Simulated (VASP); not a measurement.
These are LDA (Ceperley-Alder, Perdew-Zunger), VASP's LDA PAW potentials (set 64) (plane waves; VASP) values and carry that method's errors.

VASP input:

### KPOINTS
```
Automatic mesh
0
G
 8 8 11
```

INCAR:
```
SYSTEM = IrO2
PREC = Accurate; ENCUT = 520; LREAL = .FALSE.
LASPH = .TRUE.
EDIFF = 1E-7; NELM = 100; ALGO = Normal
LMAXMIX = 6
ISMEAR = -5
ISIF = 2
LWAVE = .FALSE.; LCHARG = .TRUE.; LORBIT = 11
NEDOS = 601
```

**POSCAR**
```
IrO2
1.0
  4.4533271648   0.0000000000   0.0000000000
  0.0000000000   4.4533271648   0.0000000000
  0.0000000000   0.0000000000   3.1477556008
Ir O
2 4
Cart
  2.2266635824   2.2266635824   1.5738778004
  0.0000000000   4.4533271648   0.0000000000
  3.0780120719   3.0780120719   3.1477556008
  1.3753150929   1.3753150929   0.0000000000
  3.6019786753   0.8513484895   1.5738778004
  0.8513484895   3.6019786753   1.5738778004
```

POTCAR, in this order: Ir O (LDA.64 set). Program: vasp_std.

The run wrote:

**OUTCAR**
```
 ion  position               nearest neighbor table
   1  0.500  0.500  0.500-   5 1.94   6 1.94   3 1.98   4 1.98   3 1.98   4 1.98
   2  0.000  0.000  0.000-   3 1.94   4 1.94   5 1.98   6 1.98   5 1.98   6 1.98
   3  0.691  0.691  0.000-   2 1.94   1 1.98   1 1.98
   4  0.309  0.309  0.000-   2 1.94   1 1.98   1 1.98
   5  0.809  0.191  0.500-   1 1.94   2 1.98   2 1.98
   6  0.191  0.809  0.500-   1 1.94   2 1.98   2 1.98
  LATTYP: Found a simple tetragonal cell.
 ALAT       =     4.4533271648
 C/A-ratio  =     0.7068323266
 Subroutine PRICEL returns:
 Original cell was already a primitive cell.
 Subroutine GETGRP returns: Found 16 space group operations
The static configuration has the point symmetry D_2h.
 The point group associated with its full space group is D_4h.
The dynamic configuration has the point symmetry D_2h.
 Subroutine INISYM returns: Found 16 space group operations
 Subroutine IBZKPT returns following result:
 Found     90 irreducible k-points:

 Following reciprocal coordinates:
            Coordinates               Weight
  0.000000  0.000000  0.000000      1.000000
  0.125000  0.000000  0.000000      4.000000
  0.250000  0.000000  0.000000      4.000000
  0.375000  0.000000  0.000000      4.000000
  0.500000  0.000000  0.000000      2.000000
  0.125000  0.125000  0.000000      4.000000
  0.250000  0.125000  0.000000      8.000000
  0.375000  0.125000  0.000000      8.000000
  0.500000  0.125000  0.000000      4.000000
  0.250000  0.250000  0.000000      4.000000
  0.375000  0.250000  0.000000      8.000000
  0.500000  0.250000  0.000000      4.000000
  0.375000  0.375000  0.000000      4.000000
  0.500000  0.375000  0.000000      4.000000
  0.500000  0.500000  0.000000      1.000000
  0.000000  0.000000  0.090909      2.000000
  0.125000  0.000000  0.090909      8.000000
  0.250000  0.000000  0.090909      8.000000
  0.375000  0.000000  0.090909      8.000000
  0.500000  0.000000  0.090909      4.000000
  0.125000  0.125000  0.090909      8.000000
  0.250000  0.125000  0.090909     16.000000
  0.375000  0.125000  0.090909     16.000000
  0.500000  0.125000  0.090909      8.000000
  0.250000  0.250000  0.090909      8.000000
  0.375000  0.250000  0.090909     16.000000
  0.500000  0.250000  0.090909      8.000000
  0.375000  0.375000  0.090909      8.000000
  0.500000  0.375000  0.090909      8.000000
  0.500000  0.500000  0.090909      2.000000
  0.000000  0.000000  0.181818      2.000000
  0.125000  0.000000  0.181818      8.000000
  0.250000  0.000000  0.181818      8.000000
  0.375000  0.000000  0.181818      8.000000
  0.500000  0.000000  0.181818      4.000000
  0.125000  0.125000  0.181818      8.000000
  0.250000  0.125000  0.181818     16.000000
  0.375000  0.125000  0.181818     16.000000
  0.500000  0.125000  0.181818      8.000000
  0.250000  0.250000  0.181818      8.000000
   k-points           NKPTS =     90   k-points in BZ     NKDIM =     90   number of bands    NBANDS=     25
   number of dos      NEDOS =    601   number of ions     NIONS =      6
   total plane-waves  NPLWV =  31104
   dimension x,y,z NGX =    36 NGY =   36 NGZ =   24
   dimension x,y,z NGXF=    72 NGYF=   72 NGZF=   48
   ions per type =               2   4
   PREC   = accura    normal or accurate (medium, high low for compatibility)
   ISTART =      0    job   : 0-new  1-cont  2-samecut
   ICHARG =      2    charge: 1-file 2-atom 10-const
   ISPIN  =      1    spin polarized calculation?
   LNONCOLLINEAR =      F non collinear calculations
   LSORBIT =      F    spin-orbit coupling
   INIWAV =      1    electr: 0-lowe 1-rand  2-diag
...
```

OSZICAR:
```
       N       E                     dE             d eps       ncg     rms          rms(c)
DAV:   1     0.488191341768E+03    0.48819E+03   -0.21474E+04  4500   0.168E+03
DAV:   2     0.792718915224E+01   -0.48026E+03   -0.47123E+03  4552   0.488E+02
DAV:   3    -0.541002062489E+02   -0.62027E+02   -0.60677E+02  6806   0.168E+02
DAV:   4    -0.565009511931E+02   -0.24007E+01   -0.23639E+01  5450   0.329E+01
DAV:   5    -0.565756506311E+02   -0.74699E-01   -0.74470E-01  6161   0.601E+00    0.541E+01
DAV:   6    -0.496452224307E+02    0.69304E+01   -0.48174E+01  6784   0.635E+01    0.235E+01
DAV:   7    -0.489835287042E+02    0.66169E+00   -0.60113E+00  6866   0.295E+01    0.156E+01
DAV:   8    -0.488159287027E+02    0.16760E+00   -0.55711E-01  7217   0.868E+00    0.768E-01
DAV:   9    -0.488129041400E+02    0.30246E-02   -0.32153E-02  5445   0.130E+00    0.395E-01
DAV:  10    -0.488115289807E+02    0.13752E-02   -0.54787E-03  6373   0.913E-01    0.128E-01
DAV:  11    -0.488114369318E+02    0.92049E-04   -0.94095E-04  6418   0.255E-01    0.375E-02
DAV:  12    -0.488114175360E+02    0.19396E-04   -0.77709E-05  7067   0.110E-01    0.112E-02
DAV:  13    -0.488114176327E+02   -0.96737E-07   -0.60089E-06  5289   0.188E-02    0.312E-03
DAV:  14    -0.488114177104E+02   -0.77625E-07   -0.15427E-07  4321   0.543E-03
   1 F= -.48811418E+02 E0= -.48811418E+02  d E =0.000000E+00
```

OUTCAR:
```
------------------------ aborting loop because EDIFF is reached ----------------------------------------
  FORCE on cell =-STRESS in cart. coord.  units (eV):
  Direction    XX          YY          ZZ          XY          YZ          ZX
  --------------------------------------------------------------------------------------
  Total       -0.0917247     -0.0917247     -0.0760340     -0.0000000      0.0000000      0.0000000
  in kB       -2.3541085     -2.3541085     -1.9514097     -0.0000000      0.0000000      0.0000000
  external PRESSURE =      -2.2198755 kB  Pullay stress =       0.0000000 kB
  volume of cell :       62.43
      direct lattice vectors                 reciprocal lattice vectors
     4.453327165  0.000000000  0.000000000     0.224551209  0.000000000  0.000000000
     0.000000000  4.453327165  0.000000000     0.000000000  0.224551209  0.000000000
     0.000000000  0.000000000  3.147755601     0.000000000  0.000000000  0.317686672
  FREE ENERGIE OF THE ION-ELECTRON SYSTEM (eV)
  ---------------------------------------------------
  free  energy   TOTEN  =       -48.8114177104 eV

  energy  without entropy=      -48.8114177104  energy(sigma->0) =      -48.81141771

 total charge

# of ion       s       p       d       tot
------------------------------------------
    1        0.647   0.877   6.940   8.464
    2        0.647   0.877   6.940   8.464
    3        1.541   3.457   0.000   4.998
    4        1.541   3.457   0.000   4.998
    5        1.541   3.457   0.000   4.998
    6        1.541   3.457   0.000   4.998
--------------------------------------------------
tot          7.458  15.582  13.880  36.920
```
(Selected blocks of OUTCAR.)

For a metal the tetrahedron method with Blöchl corrections gives inexact stress and forces.

The structure comes from a computed database's IrO2 entry (P4_2/mnm); how it stands against other phases isn't given here. It was relaxed first.
